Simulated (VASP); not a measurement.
Here is the system:

```xyz
2
Lattice="2.6385 0.0000 0.0000 0.0000 2.6385 0.0000 0.0000 0.0000 3.4584" Properties=species:S:1:pos:R:3 pbc="T T T"
Al     1.3193     1.3193     1.7292
Ni     0.0000     0.0000     0.0000
```
Starting moments (μB, in the order of the record's atoms Al Ni): 0.0 2.0.

Calculation: PBEsol GGA, VASP's PBE PAW potentials (set 64) (plane waves; VASP). Run with 300 eV cut-off, 11×11×8 Γ-centred mesh, Gaussian smearing of 0.10 eV, potentials Al Ni.

At this cut-off the stress carries a Pulay error, which pulls relaxed volumes low. Energy and stress use the plane-wave basis of the starting cell.

**Question.** The ions, cell shape and volume are relaxed. Give the cell that the relaxation ends in.

**Answer.** 
```xyz
2
Lattice="2.8335 0.0000 0.0000 0.0000 2.8335 0.0000 0.0000 0.0000 2.9075" Properties=species:S:1:pos:R:3 pbc="T T T"
Al     1.4168     1.4168     1.4538
Ni     0.0000     0.0000     0.0000
```
Space group P4/mmm (123), at a tolerance of 0.03 Å. The cell has relaxed nearly to the CsCl (B2) structure, which is cubic in real AlNi. The small tetragonal distortion left is a numerical artefact of the low cut-off, with the basis and k-mesh fixed by the elongated starting cell, and no property of the material. The cell ends with 0.00 μB, on the sites 0.00 0.00 μB.

**Question.** How do energy and volume change from the first to the last step?

**Answer.** The energy (σ→0) changes by -89.6 meV/atom and the volume by -3.0 %, in 14 ionic steps.

The structure was generated: AlNi was put into an ordered model structure, which need not be its known phase. This run relaxes it. Symmetry was kept, so distortions that lower it aren't found. The run is one of a series of settings (EDIFFG = -0.01, IBRION = 2, ISIF = 3, NSW = 50 against the base run), some of them coarse on purpose.
